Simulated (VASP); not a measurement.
A 63-atom supercell of Si (diamond) holds Ga on the Si site with a neighbouring Si vacancy in charge state +1. It is relaxed twice, once without spin polarisation (0 μB) and once with the total moment held at 2 μB. Method: PBE GGA, VASP's PBE PAW potentials (set 64) (plane waves; VASP). Numerical set-up: PREC = Normal, LREAL = Auto, ISYM = 0, NELECT = 250.0, EDIFF = 1E-5, 400 eV cut-off, 1×1×1 Γ-centred mesh, Gaussian smearing of 0.050 eV, potentials Si Ga.

The cell is charged, with a uniform compensating background. The supercell is sampled at Γ alone, which is coarse: total energies, pressure and levels can be off, energies of defects by several tenths of an eV.

**Question.** Which spin state lies lower, and by how much?

**Answer.** The state with 0 μB lies lower, by 0.74 eV. In the 2 μB run the highest filled and lowest empty spin-up levels are only about 0.01 eV apart, so the smearing fills levels in part and the state is not a clean triplet.

The cell is a supercell with a defect, built from Si (diamond).
